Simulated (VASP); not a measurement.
Output of a VASP run:

File OSZICAR:
```
       N       E                     dE             d eps       ncg     rms          rms(c)
DAV:   1     0.787788342419E+02    0.78779E+02   -0.67918E+03  1231   0.777E+02
DAV:   2    -0.110358768200E+02   -0.89815E+02   -0.88009E+02  1607   0.171E+02
DAV:   3    -0.139409728881E+02   -0.29051E+01   -0.28957E+01  1389   0.348E+01
DAV:   4    -0.139817628636E+02   -0.40790E-01   -0.40787E-01  1822   0.437E+00
DAV:   5    -0.139820174304E+02   -0.25457E-03   -0.25457E-03  1438   0.263E-01    0.126E+01
DAV:   6    -0.137194908098E+02    0.26253E+00   -0.25091E+00  1242   0.147E+01    0.849E+00
DAV:   7    -0.136125424349E+02    0.10695E+00   -0.60546E-01  1235   0.789E+00    0.369E+00
DAV:   8    -0.135895404631E+02    0.23002E-01   -0.66240E-02  1291   0.222E+00    0.889E-01
DAV:   9    -0.135874869390E+02    0.20535E-02   -0.10781E-02  1375   0.978E-01    0.362E-01
DAV:  10    -0.135876685165E+02   -0.18158E-03   -0.14058E-03  1389   0.279E-01    0.903E-02
DAV:  11    -0.135876463239E+02    0.22193E-04   -0.15496E-04  1515   0.111E-01    0.550E-02
DAV:  12    -0.135876477122E+02   -0.13884E-05   -0.12193E-05  1340   0.237E-02    0.333E-02
DAV:  13    -0.135876473416E+02    0.37063E-06   -0.55999E-06  1368   0.179E-02
   1 F= -.13587647E+02 E0= -.13567551E+02  d E =-.401927E-01
```

### OUTCAR
```
------------------------ aborting loop because EDIFF is reached ----------------------------------------
  FORCE on cell =-STRESS in cart. coord.  units (eV):
  Direction    XX          YY          ZZ          XY          YZ          ZX
  --------------------------------------------------------------------------------------
  Total        0.9204111      0.9204112      0.2933660      0.0000000      0.0000000      0.0000000
  in kB       18.9777583     18.9777602      6.0488498      0.0000000      0.0000000      0.0000000
  external PRESSURE =      14.6681227 kB  Pullay stress =       0.0000000 kB
  volume of cell :       77.70
      direct lattice vectors                 reciprocal lattice vectors
     4.046970000  0.000000000  0.000000000     0.247098446  0.142662348  0.000000000
    -2.023485000  3.504779000  0.000000000     0.000000000  0.285324695  0.000000000
     0.000000000  0.000000000  5.478440000     0.000000000  0.000000000  0.182533714
  FREE ENERGIE OF THE ION-ELECTRON SYSTEM (eV)
  ---------------------------------------------------
  free  energy   TOTEN  =       -13.5876473416 eV

  energy  without entropy=      -13.5474545940  energy(sigma->0) =      -13.56755097
```
(Selected blocks of OUTCAR.)

File POSCAR:
```
Te2Pt
1
    4.0469700000     0.0000000000     0.0000000000
   -2.0234850000     3.5047790000     0.0000000000
    0.0000000000     0.0000000000     5.4784400000
Te Pt
2 1
Direct
  0.6666670000   0.3333330000   0.7508600000
  0.3333330000   0.6666670000   0.2491400000
  0.0000000000   0.0000000000   0.0000000000
```

Q: Reconstruct the remaining input files.

A: One answer among several that fit: the input of the run itself, PBE GGA, plane waves, VASP's PBE PAW potentials (set 64).

### KPOINTS
```
Automatic mesh
0
Gamma
8 8 5
0 0 0
```

### INCAR
```
! general
SYSTEM =Te2Pt
PREC   =Accurate
ENCUT  =300   ! plane-wave cut-off (eV)
LREAL  =.FALSE.   ! projection in real space or not
LASPH  =.TRUE.   ! aspherical one-centre terms

! electronic loop
EDIFF  =1E-6
NELM   =100
ALGO   =Normal   ! blocked Davidson
LMAXMIX=6   ! l cut-off of mixed one-centre charges

! smearing
ISMEAR =-1
SIGMA  =0.1   ! width (eV)

! functional
GGA    =PE   ! PBE

! ions
ISIF   =2   ! forces and stress, cell fixed

! output
LWAVE  =.FALSE.
LCHARG =.FALSE.
```

POTCAR, in this order: Te Pt (PBE.64 set). Program: vasp_std.

At this cut-off the stress carries a Pulay error, which pulls relaxed volumes low.

The structure comes from a computed database's Te2Pt entry; how it stands against other phases isn't given here. The cell was not relaxed at this level.
